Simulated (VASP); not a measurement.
Calculation: PBE GGA, VASP's PBE PAW potentials (set 64) (plane waves; VASP).

A VASP calculation is set up with these files.

**INCAR**
```
! general
SYSTEM=AlP(110) slab
PREC  =Normal
ENCUT =400
LREAL =.FALSE.
LASPH =.TRUE.

! electronic loop
EDIFF =1E-5
NELM  =100
NELMIN=4
ALGO  =Normal

! smearing
ISMEAR=0
SIGMA =0.05

! functional
GGA   =PE

! ions
IBRION=2
NSW   =50
ISIF  =2
EDIFFG=-0.03

! output
LWAVE =.TRUE.
LCHARG=.FALSE.

! other
LDIPOL=.TRUE.
IDIPOL=3
DIPOL =0.5 0.5 0.5
```

**POSCAR**
```
AlP(110) slab
1
    5.5055671574     0.0000000000     0.0000000000
    0.0000000000     3.8930238458    -0.0000000000
   -0.0000000000    -0.0000000000    26.8042560357
Al P
6 6
Direct
  0.0000000000   0.0000000000   0.6815490000
  0.5000000000   0.5000000000   0.6089290000
  0.0000000000   0.0000000000   0.5363100000
  0.5000000000   0.5000000000   0.4636900000
  1.0000000000   0.0000000000   0.3910710000
  0.5000000000   0.5000000000   0.3184510000
  0.2500000000   0.0000000000   0.6089290000
  0.7500000000   0.5000000000   0.6815490000
  0.2500000000   0.0000000000   0.4636900000
  0.7500000000   0.5000000000   0.5363100000
  0.2500000000   0.0000000000   0.3184510000
  0.7500000000   0.5000000000   0.3910710000
```

### KPOINTS
```
Regular mesh
0
G
 4 5 1
```

POTCAR, in this order: Al P (PBE.64 set). Program: vasp_std.

### Question
What will the output report for the number of irreducible k-points (NKPTS), largest plane-wave count, number of space-group operations, FFT grid (NGX, NGY, NGZ)?

### Answer

The number of irreducible k-points (NKPTS) is 9 and the largest plane-wave count is 10478. The number of space-group operations is 4. The FFT grid (NGX, NGY, NGZ) is 28 × 20 × 140.

The cell is a thin slab with vacuum, built from AlP (zinc blende): (110) face.
